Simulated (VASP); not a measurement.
# TiAs (Pm-3m) in VASP: notebook, part 2 of 2

VASP 6.6.1. The steps go on from the part before.

**3. Single point, PBE**

This run uses another cell than the first one, of 15.65 Å³/atom, 1.021 times its volume.

File INCAR:

```
PREC = Accurate
ENCUT = 500
EDIFF = 1E-6
ISMEAR = -1
SIGMA = 0.05
LREAL = F
LASPH = T
NELM = 120
ALGO = Normal
ISIF = 2
LWAVE = F
LCHARG = F
GGA = PE
NBANDS = 16
GGA_COMPAT = F
```

File KPOINTS:

```
Automatic mesh
0
Gamma
  8 8 8
```

File POSCAR:

```
TiAs
1.0
    3.1514343019      0.0000000000      0.0000000000
    0.0000000000      3.1514343019      0.0000000000
    0.0000000000      0.0000000000      3.1514343019
Ti As
1 1
Direct
    0.5000000000      0.5000000000      0.5000000000
    0.0000000000      0.0000000000      0.0000000000
```

Potentials or basis: VASP PAW PBE potentials, release 64 (Ti_sv, As).

Launch:

```bash
$ cat potpaw_PBE.64/Ti_sv/POTCAR potpaw_PBE.64/As/POTCAR > POTCAR
$ mpirun -np 1 vasp_std > vasp.out
```

Wall time 30 s (1 thread of Intel Xeon 8259CL, shared host); peak memory 0.14 GiB.

It converged, with:

```
Free energy : -13.6361 eV
Pressure    : 5.3 GPa
```

Levels at points of the mesh, in eV from the Fermi level:
```tsv
k point	band 5	band 6	band 7	band 8	band 9	band 10	band 11	band 12
(0.00, 0.00, 0.00)	-13.57	-1.36	-1.36	0.81	0.81	0.81	1.94	1.94
(0.50, 0.00, 0.00)	-11.48	-6.89	-1.03	-1.03	-0.54	2.11	2.87	5.83
(0.50, 0.50, 0.00)	-10.51	-4.47	-4.47	-1.34	0.84	0.84	2.35	2.88
(0.50, 0.50, 0.50)	-8.26	-5.00	-5.00	-5.00	2.95	2.95	3.27	3.27
```

**4. Single point, PBE**

This run uses another cell than the first one, of 15.98 Å³/atom, 1.043 times its volume.

File INCAR:

```
SYSTEM = TiAs
PREC     = Accurate       ! precision mode
ENCUT    = 500            ! plane-wave cutoff, eV
EDIFF    = 1E-6           ! SCF threshold, eV
ISMEAR   = -1             ! smearing method
SIGMA    = 0.05           ! smearing width, eV
LREAL    = .FALSE.        ! projectors in reciprocal space
LASPH    = .TRUE.         ! aspherical terms in the spheres
NELM     = 120            ! most SCF steps
ALGO     = Normal         ! electronic algorithm
ISIF     = 2              ! what is computed and relaxed
LWAVE    = .FALSE.        ! write WAVECAR
LCHARG   = .FALSE.        ! write CHGCAR
GGA      = PE             ! functional
NBANDS   = 16             ! bands
GGA_COMPAT= .FALSE.
```

File KPOINTS:

```
Automatic mesh
0
G
  8 8 8
  0 0 0
```

File POSCAR:

```
TiAs
1.0
    3.1731690184      0.0000000000      0.0000000000
    0.0000000000      3.1731690184      0.0000000000
    0.0000000000      0.0000000000      3.1731690184
Ti As
1 1
Direct
    0.5000000000      0.5000000000      0.5000000000
    0.0000000000      0.0000000000      0.0000000000
```

Potentials or basis: VASP PAW PBE potentials, release 64 (Ti_sv, As).

Launch:

```bash
$ cat potpaw_PBE.64/Ti_sv/POTCAR potpaw_PBE.64/As/POTCAR > POTCAR
$ mpirun -np 1 vasp_std > vasp.out
```

OUTCAR:

```text
SYSTEM = TiAs
   PREC = Accurate
   ENCUT = 500
   EDIFF = 1E-6
   ISMEAR = -1
   LREAL = .FALSE.
   LASPH = .TRUE.
   NELM = 120
   ISIF = 2
   GGA = PE

 ion  position               nearest neighbor table
   1  0.500  0.500  0.500-   2 2.75   2 2.75   2 2.75   2 2.75   2 2.75   2 2.75   2 2.75   2 2.75

   2  0.000  0.000  0.000-   1 2.75   1 2.75   1 2.75   1 2.75   1 2.75   1 2.75   1 2.75   1 2.75

  LATTYP: Found a simple cubic cell.
 ALAT       =     3.1731690184

  Lattice vectors:

 A1 = (   3.1731690184,   0.0000000000,   0.0000000000)
 A2 = (   0.0000000000,   3.1731690184,   0.0000000000)
 A3 = (   0.0000000000,   0.0000000000,   3.1731690184)

Analysis of symmetry for initial positions (statically):
=====================================================================
 Subroutine PRICEL returns:
 Original cell was already a primitive cell.

 Routine SETGRP: Setting up the symmetry group for a
 simple cubic supercell.

 Subroutine GETGRP returns: Found 48 space group operations
 (whereof 48 operations were pure point group operations)
 out of a pool of 48 trial point group operations.

The static configuration has the point symmetry O_h .

Analysis of symmetry for dynamics (positions and initial velocities):
=====================================================================
 Subroutine PRICEL returns:
 Original cell was already a primitive cell.

 Routine SETGRP: Setting up the symmetry group for a
 simple cubic supercell.

 Subroutine GETGRP returns: Found 48 space group operations
 (whereof 48 operations were pure point group operations)
 out of a pool of 48 trial point group operations.

The dynamic configuration has the point symmetry O_h .

 Subroutine INISYM returns: Found 48 space group operations
 (whereof 48 operations are pure point group operations),
 and found     1 'primitive' translations

----------------------------------------------------------------------------------------

                                     Primitive cell

[... 110 lines left out ...]
     AMIX_MAG =   1.60;   BMIX_MAG =  1.00
  volume/ion in A,a.u.               =      15.98       107.81
  Fermi-wavevector in a.u.,A,eV,Ry     =   1.326573  2.506860 23.943490  1.759797
  Thomas-Fermi vector in A             =   2.455950
   LORBIT       =      0    0 simple, 1 ext, 2 COOP (PROOUT), +10 PAW based schemes
   GGA     = PE    functional components
   LHFCALC =     F    Hartree Fock is set to
   AEXX    =    0.0000 exact exchange contribution
   IVDW    =     0    specifies the selected vdW correction
   LEPSILON=     F    determine dielectric tensor
   LRPA    =     F    only Hartree local field effects (RPA)
 non-spin polarized calculation
  energy-cutoff  :      500.00
  volume of cell :       31.95
 maximum number of plane-waves:       840
 NGX is ok and might be reduce to    24
   NGX = 11   NGY = 11   NGZ = 11

 number of electron      16.9999994 magnetization

 Free energy of the ion-electron system (eV)
  ---------------------------------------------------
  ext. energy  EPLUGINS =         0.00000000
  ---------------------------------------------------
  free energy    TOTEN  =       -13.65223819 eV

  energy without entropy =      -13.63366721  energy(sigma->0) =      -13.64295270

 E-fermi :   8.7731     XC(G=0): -11.7018

 val. band max:        8.7038858925   @ k =   0.3750   0.2500   0.1250
 cond. band min:       8.7960076706   @ k =   0.5000   0.5000   0.2500
 fundamental gap:      0.0921217781
 Fermi energy:         8.7730771830

 k-point     1 :       0.0000    0.0000    0.0000
  band No.  band energies     occupation
      1     -48.0675      2.00000
      2     -24.2724      2.00000
      3     -24.2724      2.00000
      4     -24.2724      2.00000
      5      -4.6605      2.00000
      6       7.4662      2.00000
[... 433 lines left out ...]
      3     -24.3950      2.00000
      4     -24.2657      2.00000
      5      -1.6698      2.00000
      6       3.8594      2.00000
[... 8 lines left out ...]
     15      18.6158      0.00000
     16      18.7012      0.00000

 [... further k-points ...]

------------------------ aborting loop because EDIFF is reached ----------------------------------------

  FORCE on cell =-STRESS in cart. coord.  units (eV):
  Direction    XX          YY          ZZ          XY          YZ          ZX
  --------------------------------------------------------------------------------------
  -------------------------------------------------------------------------------------
  Total        0.4915623      0.4915623      0.4915623     -0.0000000      0.0000000     -0.0000000
  in kB       24.6495814     24.6495814     24.6495814     -0.0000000      0.0000000     -0.0000000
  external PRESSURE =      24.6495814 kB  Pullay stress =       0.0000000 kB

 VOLUME and BASIS-vectors are now :
 -----------------------------------------------------------------------------
  energy-cutoff  :      500.00
  volume of cell :       31.95
      direct lattice vectors                 reciprocal lattice vectors
     3.173169018  0.000000000  0.000000000     0.315142368  0.000000000  0.000000000
     0.000000000  3.173169018  0.000000000     0.000000000  0.315142368  0.000000000
     0.000000000  0.000000000  3.173169018     0.000000000  0.000000000  0.315142368

 POSITION                                       TOTAL-FORCE (eV/Angst)
 -----------------------------------------------------------------------------------
      1.58658      1.58658      1.58658         0.000000      0.000000      0.000000
      0.00000      0.00000      0.00000         0.000000      0.000000      0.000000
 -----------------------------------------------------------------------------------
    total drift:                                0.000000      0.000000     -0.000000

  FREE ENERGIE OF THE ION-ELECTRON SYSTEM (eV)
  ---------------------------------------------------
  free  energy   TOTEN  =       -13.6522381875 eV

  energy  without entropy=      -13.6336672132  energy(sigma->0) =      -13.64295270
```

OSZICAR:

```text
N       E                     dE             d eps       ncg     rms          rms(c)
DAV:   1     0.129150388711E+03    0.12915E+03   -0.85867E+03  1120   0.114E+03
DAV:   2    -0.439626262058E+01   -0.13355E+03   -0.12708E+03  1192   0.320E+02
DAV:   3    -0.153761492875E+02   -0.10980E+02   -0.10761E+02  2016   0.754E+01
DAV:   4    -0.156826155762E+02   -0.30647E+00   -0.30579E+00  1216   0.114E+01
DAV:   5    -0.156882809647E+02   -0.56654E-02   -0.56648E-02  1480   0.138E+00    0.105E+01
DAV:   6    -0.140500075771E+02    0.16383E+01   -0.72196E+00  1216   0.325E+01    0.459E+00
DAV:   7    -0.136718186443E+02    0.37819E+00   -0.13853E+00  1184   0.139E+01    0.231E+00
DAV:   8    -0.136846589619E+02   -0.12840E-01   -0.23134E-01  1352   0.531E+00    0.154E+00
DAV:   9    -0.136519038953E+02    0.32755E-01   -0.75366E-02  1208   0.343E+00    0.203E-01
DAV:  10    -0.136521828030E+02   -0.27891E-03   -0.16981E-03  1296   0.359E-01    0.114E-01
DAV:  11    -0.136522438554E+02   -0.61052E-04   -0.23152E-04  1352   0.171E-01    0.178E-02
DAV:  12    -0.136522403294E+02    0.35261E-05   -0.25976E-05  1352   0.374E-02    0.587E-03
DAV:  13    -0.136522388371E+02    0.14922E-05   -0.34757E-06  1184   0.229E-02    0.450E-03
DAV:  14    -0.136522381875E+02    0.64965E-06   -0.64442E-07   656   0.753E-03
   1 F= -.13652238E+02 E0= -.13642953E+02  d E =-.185710E-01
```

Run time: 29 s. Hardware: 1 thread of Intel Xeon 8259CL, shared host; peak memory 0.15 GiB.

What came out:

```yaml
Free_energy: -13.6522 eV
Pressure: 2.5 GPa
```

**5. The runs side by side**

| cell | gap on the mesh (eV) | pressure (GPa) |
| --- | --- | --- |
| a = 3.129 Å, 2 atoms | none | 8.4 |
| a = 3.151 Å, 2 atoms | none | 5.3 |
| a = 3.173 Å, 2 atoms | none | 2.5 |

Alike in all rows: task single point; level PBE; potentials or basis VASP PAW PBE potentials, release 64 (Ti_sv, As); no spin polarisation; k mesh 8 × 8 × 8; cutoff (eV) 500; smearing fermi-dirac 0.05 eV.

Total energies depend on the potentials used, so only differences within one code and one set of settings carry meaning.
